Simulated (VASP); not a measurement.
# Si in VASP: how settings move the PBE single point, part 2 of 2

VASP 6.6.1, plane waves, PAW; reference level PBE. Earlier steps stand in the parts before.

## (6) Try 4

Contents of INCAR:

```
ENCUT = 520.000000
SIGMA = 0.020000
EDIFF = 1.00e-07
GGA = PE
PREC = Accurate
IBRION = -1
ISIF = 2
ISMEAR = -1
NBANDS = 16
NSW = 0
LASPH = .TRUE.
LCHARG = .FALSE.
LWAVE = .FALSE.
LREAL = .FALSE.
NELM = 70
NELECT = 20
```

Contents of KPOINTS:

```
KPOINTS created by Atomic Simulation Environment
0
Gamma
12 12 4
0 0 0
```

Contents of POSCAR:

```
Si
 1.0000000000000000
     3.8321295590073570    0.0000000000000000    0.0000000000000000
    -1.9160647795036785    3.3187215486936292    0.0000000000000000
     0.0000000000000000    0.0000000000000000    6.0875681860000004
 Si
   4
Cartesian
 -0.0000000000000000  2.2124810324624193 -0.0138384338235808
  1.9160647795036783  1.1062405162312097  3.0299456591764198
 -0.0000000000000000  2.2124810324624193  2.2966765035735808
  1.9160647795036783  1.1062405162312097  5.3404605965735810
```

On the command line:

```sh
$ mpirun -np 1 vasp_std
```

Standard output, without the iteration lines:

```text
POSCAR found type information on POSCAR Si
 POSCAR found :  1 types and       4 ions
 LDA part: xc-table for (Slater+PW92), standard interpolation
 POSCAR, INCAR and KPOINTS ok, starting setup
 FFT: planning ... GRIDC
 FFT: planning ... GRID_SOFT
 FFT: planning ... GRID
 WAVECAR not read
 entering main loop
 the old and the new charge density differ
    0.909E+00
```

OSZICAR:

```text
N       E                     dE             d eps       ncg     rms          rms(c)
DAV:   1     0.784316764218E+02    0.78432E+02   -0.83093E+03  1824   0.106E+03
DAV:   2     0.120524251062E+02   -0.66379E+02   -0.64169E+02  2472   0.157E+02
DAV:   3     0.955297591497E+01   -0.24994E+01   -0.24841E+01  2456   0.290E+01
DAV:   4     0.952816175007E+01   -0.24814E-01   -0.24799E-01  2256   0.363E+00
DAV:   5     0.952777923675E+01   -0.38251E-03   -0.38247E-03  2456   0.415E-01    0.909E+00
DAV:   6     0.927421639301E+01   -0.25356E+00   -0.27435E+00  2024   0.707E+00    0.494E+00
DAV:   7     0.942186631740E+01    0.14765E+00   -0.29425E-01  2456   0.268E+00    0.160E+00
DAV:   8     0.942609085300E+01    0.42245E-02   -0.19667E-02  2224   0.818E-01    0.239E-01
DAV:   9     0.942703458949E+01    0.94374E-03   -0.54486E-03  2064   0.351E-01    0.105E-01
DAV:  10     0.942708970560E+01    0.55116E-04   -0.17278E-04  2432   0.876E-02    0.591E-02
DAV:  11     0.942710231261E+01    0.12607E-04   -0.11568E-05  2248   0.178E-02    0.394E-02
DAV:  12     0.942710710520E+01    0.47926E-05   -0.19013E-05  2336   0.205E-02    0.698E-03
DAV:  13     0.942710708638E+01   -0.18817E-07   -0.67908E-07  2216   0.517E-03
   1 F= 0.94271071E+01 E0= 0.94293585E+01  d E =-.450287E-02
```

Parts of OUTCAR:

```text
k-points           NKPTS =     57   k-points in BZ     NKDIM =     57   number of bands    NBANDS=     16

   NELECT =      20.0000    total number of electrons

   dimension x,y,z NGX =    30 NGY =   30 NGZ =   48
   dimension x,y,z NGXF=    60 NGYF=   60 NGZF=   96

  energy-cutoff  :      520.00
  volume of cell :       77.42
      direct lattice vectors                 reciprocal lattice vectors
     3.832129559  0.000000000  0.000000000     0.260951511  0.150660425  0.000000000
    -1.916064780  3.318721549  0.000000000     0.000000000  0.301320851  0.000000000
     0.000000000  0.000000000  6.087568186     0.000000000  0.000000000  0.164269207

 k-points in reciprocal lattice and weights: KPOINTS created by Atomic Simulation Env
   0.00000000  0.00000000  0.00000000       0.002
   0.08333333  0.00000000  0.00000000       0.010
   0.16666667 -0.00000000  0.00000000       0.010
   0.25000000  0.00000000  0.00000000       0.010
   0.33333333 -0.00000000  0.00000000       0.010
   0.41666667  0.00000000  0.00000000       0.010
   0.50000000  0.00000000  0.00000000       0.005
   0.08333333  0.08333333  0.00000000       0.010
[... 49 more k-points ...]

 E-fermi :   8.2382

 k-point     1 :       0.0000    0.0000    0.0000
  band No.  band energies     occupation
      1      -6.6754      2.00000
      2      -3.9794      2.00000
      3      -1.5905      2.00000
      4       4.1090      2.00000
      5       4.1090      2.00000
      6       5.8552      2.00000
      7       5.9294      2.00000
      8       5.9294      2.00000
      9       6.4003      2.00000
     10       7.4923      2.00000
     11       7.4923      2.00000
     12       8.7341      0.00000
     13       9.8530      0.00000
     14       9.9551      0.00000
     15       9.9551      0.00000
     16      11.3970      0.00000

 k-point     2 :       0.0833    0.0000    0.0000
  band No.  band energies     occupation
      1      -6.5928      2.00000
      2      -3.8958      2.00000
      3      -1.5396      2.00000
      4       3.3578      2.00000
      5       3.9250      2.00000
      6       5.3233      2.00000
      7       5.6636      2.00000
      8       5.7699      2.00000
      9       6.8799      2.00000
     10       7.6662      2.00000
     11       7.7751      2.00000
     12       8.8504      0.00000
     13       9.7456      0.00000
     14      10.2763      0.00000
     15      10.4791      0.00000
     16      10.8505      0.00000

 k-point     3 :       0.1667   -0.0000    0.0000
  band No.  band energies     occupation
      1      -6.3471      2.00000
      2      -3.6469      2.00000
      3      -1.4123      2.00000
      4       2.1075      2.00000
      5       3.5247      2.00000
      6       4.1068      2.00000
      7       5.1461      2.00000
      8       5.4111      2.00000
      9       6.7744      2.00000
     10       8.3834      0.00140
     11       8.8314      0.00000
     12       9.0404      0.00000
     13       9.3744      0.00000
     14      10.0855      0.00000
     15      11.0296      0.00000
     16      11.1184      0.00000

[... the tables of k-points 4 to 57 left out ...]

  Total       43.9359284     43.9359284     42.9224945      0.0000000      0.0000000      0.0000000
  in kB      909.2337603    909.2337603    888.2612130      0.0000000      0.0000000      0.0000000
  external PRESSURE =     902.2429112 kB  Pullay stress =       0.0000000 kB

 POSITION                                       TOTAL-FORCE (eV/Angst)
 -----------------------------------------------------------------------------------
      0.00000      2.21248      6.07373         0.000000     -0.000000      0.067030
      1.91606      1.10624      3.02995        -0.000000     -0.000000      0.067030
      0.00000      2.21248      2.29668         0.000000      0.000000     -0.067030
      1.91606      1.10624      5.34046        -0.000000      0.000000     -0.067030
 -----------------------------------------------------------------------------------
    total drift:                                0.000000     -0.000000     -0.000000

  FREE ENERGIE OF THE ION-ELECTRON SYSTEM (eV)
  ---------------------------------------------------
  free  energy   TOTEN  =         9.4271070864 eV

  energy  without entropy=        9.4316099583  energy(sigma->0) =        9.42935852
```

Wall time 62 s (1 MPI rank of Intel Xeon Platinum 8488C, shared host); peak memory 0.21 GiB.

Changed: NELECT = 20. The run ends normally. Its total energy is on another scale than the reference's; the pressure goes from 5.5 to 90.2 GPa, the gap on the mesh goes from 0.19 to -3.31 eV.

NELECT differs from the neutral count by several electrons, so the cell is strongly charged and a uniform background makes up the difference. The result is off the reference.

Fix: remove NELECT for a neutral crystal.

## (7) Comparison

What follows sums up all 2 parts.

| run | changed | ending | energy change (meV/atom) | pressure (GPa) | gap on the mesh (eV; negative: overlap) | electronic steps | time | usable |
| --- | --- | --- | --- | --- | --- | --- | --- | --- |
| ref. | – | converged | 0 | 5.5 | 0.19 | 13 | 60 s | yes |
| 1 | NELMIN = 4 | converged | 0.0 | 5.5 | 0.19 | 13 | 64 s | yes |
| 2 | NELECT = 15.9, shifted mesh | converged | – | 3.3 | – | 14 | 79 s | no |
| 3 | ISPIN = 2, MAGMOM = 3 3 3 -3 | converged | 0.0 | 5.5 | – | 17 | 2.5 min | yes |
| 4 | NELECT = 20 | converged | – | 90.2 | -3.31 | 13 | 62 s | no |

What this shows: Of 4 altered inputs, 2 ended normally on a faulty or unsound input, 2 gave usable results.
